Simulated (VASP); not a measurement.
Calculation: PBE GGA, VASP's PBE PAW potentials (set 64) (plane waves; VASP).

The input files of a VASP run:

POSCAR:
```
BC62
1
    7.1465551589     0.0000000000     0.0000000000
    0.0000000000     7.1465551589     0.0000000000
    0.0000000000     0.0000000000     7.1465551589
C B
62 1
Direct
  0.5007584120   0.0000776264   0.9995271970
  0.6231475995   0.1267652798   0.1283073963
  0.7499623086   0.2519975810   0.0015894439
  0.8734138736   0.3764918321   0.1276450314
  0.7500403705   0.0025377956   0.2510125563
  0.8727517115   0.1267799551   0.3778838111
  0.0003934553   0.0009136900   0.0006487717
  0.1237910647   0.1246181018   0.1264934647
  0.2496098164   0.2502852984   0.9989282315
  0.3743774781   0.3731797175   0.1257134210
  0.5015456946   0.5002259038   0.0003416381
  0.6258559676   0.6253729034   0.1255379150
  0.7506778109   0.7515703156   0.9994672622
  0.8744000266   0.8755141092   0.1266427131
  0.2491993834   0.9992133248   0.2501234309
  0.3748022353   0.1245660026   0.3743352249
  0.4885048462   0.2424818018   0.2425470708
  0.7576766472   0.5112425827   0.2434024969
  0.8755073662   0.6253997851   0.3751796321
  0.5017297281   0.0010103503   0.4993436823
  0.6267509344   0.1245750004   0.6262240984
  0.7585396797   0.2425287795   0.5125176808
  0.8753575748   0.3731745165   0.6266624473
  0.7509338852   0.9992243823   0.7518643962
  0.8745745922   0.1246304954   0.8773004266
  0.0015412225   0.5004596364   0.9995106695
  0.1247016687   0.6242193700   0.1248335330
  0.2513873153   0.7501168531   0.9992114760
  0.3749557536   0.8745110888   0.1250930113
  0.9994802189   0.2519926414   0.2510738358
  0.1247650264   0.3740891047   0.3761791909
  0.2502132556   0.5014450443   0.2474883444
  0.3747937878   0.6239331766   0.3694113015
  0.5010038406   0.7515278707   0.2480690715
  0.6248442263   0.8743845377   0.3761898924
  0.0015184508   0.0000896538   0.5002995970
  0.1247651110   0.1230906510   0.6259678517
  0.2502448619   0.2491869724   0.5001076492
  0.3747773789   0.3683014062   0.6262631138
  0.6316431055   0.6239228285   0.6262306260
  0.7529799715   0.7515416755   0.5000507863
  0.8759310605   0.8745119758   0.6261050678
  0.2515494816   0.9996349545   0.7495214976
  0.3751050864   0.1230960848   0.8762720964
  0.5009746953   0.2491947407   0.7507918450
  0.6248793655   0.3740628466   0.8762888422
  0.7535893890   0.5014440381   0.7508233245
  0.8762217910   0.6241850674   0.8763688577
  0.0015738821   0.7515668074   0.2503637795
  0.1252474368   0.8743592749   0.3754663928
  0.0007333397   0.5002795079   0.4995254013
  0.1259476593   0.6233025368   0.6250631745
  0.2517763745   0.7497209153   0.4984019404
  0.3763566585   0.8733201855   0.6246809399
  0.0021190404   0.2502754968   0.7514550783
  0.1253031908   0.3743366648   0.8757367217
  0.2516597542   0.4988273317   0.7494231295
  0.3760216871   0.6233015741   0.8751257840
  0.5026700437   0.7497009663   0.7492678445
  0.6255716414   0.8743517813   0.8757696686
  0.0018301417   0.7501227184   0.7496681617
  0.1253042159   0.8740044656   0.8757343642
  0.4982754068   0.5026614232   0.5027636968
```

### INCAR
```
SYSTEM  =  BC62
PREC  =  Normal; ENCUT  =  400; LREAL  =  Auto
LASPH  =  .TRUE.; ISYM  =  0
EDIFF  =  1E-6; NELM  =  100; NELMIN  =  4
ALGO  =  Fast
ISMEAR  =  0; SIGMA  =  0.05
GGA  =  PE
ISPIN  =  2; MAGMOM  =  63*0.0476; NUPDOWN  =  3
LWAVE  =  .TRUE.; LCHARG  =  .FALSE.; LORBIT  =  11
LHYPERFINE  =  .TRUE.
```

KPOINTS:
```
Regular mesh
0
Gamma
  1 1 1
```

POTCAR, in this order: C B (PBE.64 set). Program: vasp_gam. Read from the step before: WAVECAR.

The supercell is sampled at Γ alone, which is coarse: total energies, pressure and levels can be off, energies of defects by several tenths of an eV. NUPDOWN holds the cell in a high-spin state with three unpaired electrons, which need not be the ground state.

### Question
What does the run give for the energy per atom (σ→0)?

### Answer

```
Item                            Value
---------------------  --------------
energy per atom (σ→0)  -8.880 eV/atom
```

**OSZICAR**
```
       N       E                     dE             d eps       ncg     rms          rms(c)
DAV:   1    -0.559436999195E+03   -0.55944E+03   -0.25122E-06   520   0.423E-03    0.107E-03
RMM:   2    -0.559436999163E+03    0.32738E-07   -0.45437E-07   375   0.183E-03    0.596E-04
RMM:   3    -0.559436999161E+03    0.19245E-08   -0.13921E-07   375   0.856E-04    0.256E-04
RMM:   4    -0.559436999163E+03   -0.25520E-08   -0.14198E-08   146   0.482E-04
   1 F= -.55943700E+03 E0= -.55943699E+03  d E =-.179195E-04  mag=     3.0000
```

The cell is a supercell with a defect, built from C (diamond): B_C-vac_C, a boron atom on a carbon site next to a carbon vacancy. In the high-spin state held here, the lowest empty spin-down level (9.28 eV) lies below the highest filled spin-up level (10.89 eV), so the levels aren't filled from the bottom up.
